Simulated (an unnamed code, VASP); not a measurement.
# Cross-check of SiTe2 between VASP and the unnamed code, part 2 of 2

Aim: how closely do two programs agree when they are given the same cell, functional and k mesh? The cell is taken from a series of runs on this material, whose earlier steps may have relaxed, scaled, displaced or heated it; both programs get it as it stands.

VASP 6.6.1 and the unnamed code.

So far: The starting structure; VASP: zone-centre phonons, PBEsol.

## (3) the unnamed code: zone-centre phonons, PBEsol

Level of this step: the unnamed code beside VASP: Kohn-Sham DFT, plane waves, PBEsol (unnamed code).

The unnamed code runs on its default PAW (the set named soft_2) files.

The same cell, functional, mesh and smearing now go to the unnamed code, which takes its cutoff from its data sets.

The input, input.yaml:

```yaml
crystal:
  lattice:
    - [3.7394202481, 0.0, 0.0]
    - [-1.869710124, 3.2384329303, 0.0]
    - [0.0, 0.0, 30.424]
  atoms:
    - { symbol: Si, position: [0.0, 0.0, 0.328687878] }
    - { symbol: Te, position: [0.3333333333, 0.6666666667, 0.381811638] }
    - { symbol: Te, position: [0.6666666667, 0.3333333333, 0.2755641179] }
  periodic: [true, true, false]
kpoints:
  mp_grid: { grid: [15, 15, 1] }
hamiltonian:
  xc: pbesol
scf:
  occupations: { method: methfessel_paxton, width: 0.15 }
output:
  eigenvalues: true
phonons:
  method: dfpt
```

Command:

```sh
> dft run input.yaml --threads 8 --pin off --max-ram 14336MiB --backend cpu --events-out ev --progress --plain --runs-dir out
```

Numbers of over 12 decimals in the logs are rounded to 6 here.

The log of the run:

```text
Warning: crystal.symmetry: narrowed to the stabiliser of the run's FFT grids — unitary ops 12 → 6. A phonons.method: dfpt run fills in the rows of the dynamical matrix that it does not solve by its symmetry operations, which is exact only for operations that map its FFT grids onto themselves: filled in by any other, the frequencies could depend on the order in which like atoms are typed, or, by more than the grids' own error, on where the crystal sits among the grids' points. Excluded: 6 operations. The run can therefore solve more perturbations, solve them on more k-points, or both, and cost more. [rest of the remark cut]
Engine: dft, aarch64-unknown-linux-gnu
Pseudopotentials: kind: paw
Pseudopotential: Si, paw, valence charge 4, recommended cutoff 420 eV (normal), Si.paw
Pseudopotential: Te, paw, valence charge 16, recommended cutoff 420 eV (normal), Te.paw
Functional definition: PBEsol
  exchange = pbesol_x
  correlation = pbesol_c
Crystal: 3 atoms, lattice volume = 368.430 Å³
Basis set: ecut = 420 eV, 7265 PW (Γ), exchange–correlation on 50×50×432 points (8 copies of the dense FFT grid, shifted against one another)
Bands: 22, of which v1, the nominal top of the filled ones, is band 18 counted from 1 (17 counted from 0)
Symmetry: 12 space group operations
k-points: 64 of 225 (irreducible under 2 space group operations, time reversal used)
Non-local potential: Si, projectors of the file, l = 0: 2, l = 1: 2, l = 2: 2
Non-local potential: Te, projectors of the file, l = 0: 2, l = 1: 2, l = 2: 2, l = 3: 2
PAW form: soft (Blöchl's): semilocal exchange-correlation on the pseudo side does not see the compensation charge
PAW frozen core: Si, regenerated for the run's functional, and the local potential with it (the file was generated under x = pbe(κ = 0.804, μ = 0.219515), c = pbe(β = 0.066725))
PAW frozen core: Te, regenerated for the run's functional, and the local potential with it (the file was generated under x = pbe(κ = 0.804, μ = 0.219515), c = pbe(β = 0.066725))
PAW one-centre angular grid: Si, 110 points (default); XC on 64 Gauss nodes
PAW one-centre angular grid: Te, 590 points (default); XC on 64 Gauss nodes
Initial density: superposition of atomic densities (neutral atoms: chi_scale 0, normalization atom), corrected by the library's trained network
Initial wavefunctions: pseudopotential atomic-orbital guess
Functional: x = pbesol(κ = 0.804, μ = 0.123457), c = pbesol(β = 0.046)
SCF iter   1: F=—  HF=-14424.393290 eV  |F-HF|=—  |Δ(HF+E_count)|=         —  Δρ=1.27e-3  dr2=1.01e-2  ethr=1.77e-3  ⟨swp⟩=14.2  Hψ=11213  notcnv=0
preconditioner: auto → LDOS  [metal: Δε(μ)=0.023 eV  Ē_g=8.521 eV  σ=0.150 eV  W_gap=0.13  n_scr=16 (ndim 8)  ℏωp=7.7 eV  f_vac=0.752  D(μ)=1.59/eV (n_scr^D=8)  β→1.0]
SCF iter   2: F=—  HF=-14424.391418 eV  |F-HF|=—  |Δ(HF+E_count)|=   1.87e-3  S|Δr|=    0.00e0  Δρ=4.36e-4  dr2=1.33e-3  ethr=2.80e-5  ⟨swp⟩=3.4  Hψ=3836  notcnv=0
SCF iter   3: F=—  HF=-14424.391226 eV  |F-HF|=—  |Δ(HF+E_count)|=   1.92e-4  S|Δr|=    0.00e0  Δρ=2.05e-4  dr2=2.67e-4  ethr=3.69e-6  ⟨swp⟩=2.9  Hψ=2985  notcnv=0
SCF iter   4: F=—  HF=-14424.391167 eV  |F-HF|=—  |Δ(HF+E_count)|=   5.81e-5  S|Δr|=    0.00e0  Δρ=6.31e-5  dr2=1.57e-5  ethr=7.41e-7  ⟨swp⟩=3.0  Hψ=3078  notcnv=0
SCF iter   5: F=—  HF=-14424.391162 eV  |F-HF|=—  |Δ(HF+E_count)|=   5.38e-6  S|Δr|=    0.00e0  Δρ=1.27e-5  dr2=1.48e-6  ethr=4.36e-8  ⟨swp⟩=3.0  Hψ=3110  notcnv=0
SCF iter   6: F=—  HF=-14424.391198 eV  |F-HF|=—  |Δ(HF+E_count)|=   3.58e-5  S|Δr|=    0.00e0  Δρ=4.05e-6  dr2=1.05e-7  ethr=4.10e-9  ⟨swp⟩=3.6  Hψ=2752  notcnv=0
SCF iter   7: F=—  HF=-14424.391198 eV  |F-HF|=—  |Δ(HF+E_count)|=   4.59e-8  S|Δr|=    0.00e0  Δρ=5.74e-7  dr2=2.79e-9  ethr=2.91e-10  ⟨swp⟩=3.1  Hψ=2615  notcnv=0
SCF iter   8: F=—  HF=-14424.391198 eV  |F-HF|=—  |Δ(HF+E_count)|=   1.15e-8  S|Δr|=    0.00e0  Δρ=1.29e-7  dr2=5.59e-11  ethr=7.76e-12  ⟨swp⟩=3.2  Hψ=2973  notcnv=0
SCF iter   9: F=-14424.391198 eV  HF=-14424.391198 eV  |F-HF|=7.28e-11  |Δ(HF+E_count)|=   1.22e-9  S|Δr|=    0.00e0  Δρ=1.52e-8  dr2=9.13e-13  ethr=1.00e-12  ⟨swp⟩=15.4  Hψ=11427  notcnv=0
SCF 1 converged in 9 iterations: F = -14424.391198 eV  dr2 = 9.13e-13
  greatest PAW one-centre occupation: 0.998 electrons in one spin orbital (limit 2), on the Te atom at site 2 (counted from 0), in its partial waves of l = 2
DFPT response loops at Γ: preconditioner auto → none (partly filled bands, converged f_vac=0.751); β = 0.50; Broyden in place of MSR1
SCF converged after 9 iterations
Stability not checked: this state was not tested for a lower state beside it, because cold or Methfessel-Paxton smearing, or corrected tetrahedra, fill the levels in a way that the test cannot read (fill_not_monotonic; see scf.lower_state_search)
Free energy (F): -14424.391198 eV
Harris-Foulkes:  -14424.391198 eV  (|F-HF|=7.28e-11)
Internal energy: -14424.390348 eV  (E = F + TS)
E sigma→0 (E₀):  -14424.390985 eV
Entropy (-TS):   -0.000850 eV (-0.283 meV/atom)
Fermi energy:    -4.869084 eV
Step filling:    the computed levels leave a gap of 0.0000 eV = 0.0 smearing widths at the electron count; against every level under it full and every level over it empty, smearing changes F+E_penalty+E_count by -1.841 meV and its σ→0 estimate by -1.629 meV
--- Per-component energies (eV) ---
  E_band       = -991.347888
  E_kinetic    = 403.676592
  E_local      = -58246.192931  (includes V_loc(G=0)·N_el)
  E_nonlocal   = -590.866649
  E_hartree    = 29230.509686
  E_xc         = -302.051621
  E_vxc        = -255.983470  (∫ρ·V_xc dr)
  E_paw        = -9668.161402  (= ΣΔE_a)
  E_vpaw       = -763.000517  (= ΣTr[D̂ρ^β])
  E_aug_tail   = -0.000363  (compensation charges beyond the density's cutoff)
  E_ewald      = 24747.915149
  E_core_change = 0.781191  (= ΣΔE_core)
  E_smearing   = -0.000850  (= −TS)
  E_closure    = -0.000000  (closes the sum)
  Σ components = -14424.391198   (vs F -14424.391198, Δ=0.00e0)
--- Band table (eV; the first three rows and the last of 64) ---
  k-point 0: bands = [... 14 lower, -5.3608, -5.3608, -4.7756, -4.7756, -3.3433, -1.6588, -1.4920, -1.4920]
  k-point 1: bands = [... 14 lower, -6.0567, -5.6391, -5.0926, -4.6349, -2.9258, -1.7240 (-1.7240°), -1.4215, -1.2243]
  k-point 2: bands = [... 14 lower, -6.7505, -6.1117, -5.8767, -4.5643, -2.8157, -1.7505, -1.1876, -0.5992]
  k-point 63: bands = [... 14 lower, -8.8260, -7.9633, -6.9457, -5.7504, -3.6777, -1.8116, -0.3733, 0.2343]
  ° read free of the cell's end (the report's vacuum.weakly_bound_levels)
--- Phonons (Γ-DFPT): 6 representative perturbations + reference, on 64 of 225 k-points (Σ response iterations 22) ---
  ASR residual: 4.286e-5 → 0.000e0 eV/Å²; symmetrization residual: 4.779e-6 eV/Å²
  The last average, over the group as it would stand without the narrowing to the FFT grids, took up to 6.594e-7 eV/Å² of the zone centre's force constants
  ASR residual per site (eV/Å²): 8.19e-6 4.29e-5 4.21e-5
  Γ frequencies (cm⁻¹): 0.00 0.00 0.00 81.99 81.99 147.70 205.73 205.73 304.09
  non-analytic LO–TO correction: not included (Born effective charges unavailable; polar crystals: no LO–TO splitting at Γ)
```

Run time: 47 s. Hardware: 8 threads of Arm Neoverse V2, shared host; peak memory 2.2 GiB.

## (4) Differences

Known differences besides the potentials themselves: the unnamed code cuts the interaction across the vacuum, VASP repeats the sheet without a dipole correction; the data sets hold 36 valence electrons in the unnamed code (on its default PAW (the set named soft_2) files) and 16 in VASP; the cutoff is 420 eV in the unnamed code and 500 eV in VASP; the unnamed code makes its cores anew for this functional, VASP keeps those of its PBE data sets. Total energies have different zeros and are not compared.

Compared:

| quantity | unnamed code | VASP | difference |
| --- | --- | --- | --- |
| optical mode 1 to 2 (cm⁻¹) | 82.0 | 82.7 | -0.90 % |
| optical mode 3 (cm⁻¹) | 147.7 | 148.6 | -0.58 % |
| optical mode 4 to 5 (cm⁻¹) | 205.7 | 209.0 | -1.54 % |
| optical mode 6 (cm⁻¹) | 304.1 | 306.7 | -0.84 % |

Modes are paired by rising frequency, not by their patterns, so a pair may set unlike modes beside each other; they are those without the splitting of longitudinal modes. Where the cell holds vacuum, a pressure given here is an average over it and none of the material.

## (5) What came out

- r.m.s. difference of the optical zone-centre modes, each program's sorted by frequency (zone-centre phonons, PBEsol): 2.2 cm⁻¹
- difference in optical mode 4 to 5 (zone-centre phonons, PBEsol): -1.5 %

The r.m.s. difference of the optical zone-centre modes, each program's sorted by frequency is 2.2 cm⁻¹ (zone-centre phonons, PBEsol). The data sets hold unlike numbers of valence electrons (36 in the unnamed code and 16 in VASP), so part of the differences may come from the potentials. Among the rows given in per cent, the largest difference of the zone-centre phonons, PBEsol pair is in optical mode 4 to 5, -1.5 %. Such differences can come from data sets, numerical settings and the points named under the comparisons, not from the functional's error against experiment.

[Lines on the potential files, build, host, timing and source positions are cut from VASP's logs without a mark.]

[Logs are printed without paths, hosts, clocks, repeated set-up lines and the standing remarks that a program may print on its own settings, such as how far it seeks lower states.]

[Hosts, paths, dates, database ids (printed as entryN), source tags and the programs' standing remarks are cut or masked in the printed files.]

[VASP runs that did not converge can be left out without a line of their own.]
